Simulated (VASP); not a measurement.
VASP runs on Ca3CdO4 (space group Cmmm) share one base input (LDA (Ceperley-Alder, Perdew-Zunger), plane waves, VASP's LDA PAW potentials (set 64)) and change the settings named in each case.

**INCAR**
```
ALGO = Normal
EDIFF = 1E-6
ENCUT = 400
ISIF = 2
ISMEAR = 0
LASPH = .True.
LCHARG = .False.
LMAXMIX = 4
LREAL = .False.
LWAVE = .False.
NELM = 100
PREC = Accurate
SIGMA = 0.01
SYSTEM = Ca3CdO4
```

File POSCAR:
```
Ca3CdO4
1
    3.3072640000    -4.6941350000     0.0000000000
    3.3072640000     4.6941350000     0.0000000000
    0.0000000000     0.0000000000     3.3319270000
Ca Cd O
3 1 4
Direct
  0.5000000000   0.5000000000   0.0000000000
  0.5000000000   0.0000000000   0.5000000000
  0.0000000000   0.5000000000   0.5000000000
  0.0000000000   0.0000000000   0.0000000000
  0.2526000000   0.7474000000   0.0000000000
  0.7474000000   0.2526000000   0.0000000000
  0.2527100000   0.2527100000   0.5000000000
  0.7472900000   0.7472900000   0.5000000000
```

KPOINTS:
```
Automatic mesh
0
Gamma
4 4 7
0 0 0
```

POTCAR, in this order: Ca_sv Cd O (LDA.64 set). Program: vasp_std.

| change | E(σ→0) (eV/atom) | pressure (GPa) | gap on the mesh (eV) |
|---|---|---|---|
| base run | -6.5278 | -3.67 | 2.83 |
| GGA = PS, POTCAR Ca_sv Cd O (PBE.64 set) | -6.1083 | 0.91 | 2.83 |
| GGA_COMPAT = .FALSE., LNONCOLLINEAR = .TRUE., LSORBIT = .TRUE., MAGMOM = 0.0 0.0 0.0 0.0 0.0 0.0 0.0 0.0 0.0 0.0 0.0 0.0 0.0 0.0 0.0 0.0 0.0 0.0 0.0 0.0 0.0 0.0 0.0 0.0, program vasp_ncl | … | … | … |
| KPOINTS 3×3×4 Γ-centred mesh | -6.5269 | -3.67 | 2.89 |

Task: Complete the blanks.

Result: 
- GGA_COMPAT = .FALSE., LNONCOLLINEAR = .TRUE., LSORBIT = .TRUE., MAGMOM = 0.0 0.0 0.0 0.0 0.0 0.0 0.0 0.0 0.0 0.0 0.0 0.0 0.0 0.0 0.0 0.0 0.0 0.0 0.0 0.0 0.0 0.0 0.0 0.0, program vasp_ncl, E(σ→0) (eV/atom): -6.5324
- GGA_COMPAT = .FALSE., LNONCOLLINEAR = .TRUE., LSORBIT = .TRUE., MAGMOM = 0.0 0.0 0.0 0.0 0.0 0.0 0.0 0.0 0.0 0.0 0.0 0.0 0.0 0.0 0.0 0.0 0.0 0.0 0.0 0.0 0.0 0.0 0.0 0.0, program vasp_ncl, pressure (GPa): -3.67
- GGA_COMPAT = .FALSE., LNONCOLLINEAR = .TRUE., LSORBIT = .TRUE., MAGMOM = 0.0 0.0 0.0 0.0 0.0 0.0 0.0 0.0 0.0 0.0 0.0 0.0 0.0 0.0 0.0 0.0 0.0 0.0 0.0 0.0 0.0 0.0 0.0 0.0, program vasp_ncl, gap on the mesh (eV): 2.82

Energies of different potentials or functionals have different zeros. At this cut-off the stress carries a Pulay error, which pulls relaxed volumes low.

The structure comes from a computed database's Ca3CdO4 entry (Cmmm); how it stands against other phases isn't given here. The cell was not relaxed at this level, and it may have been scaled.
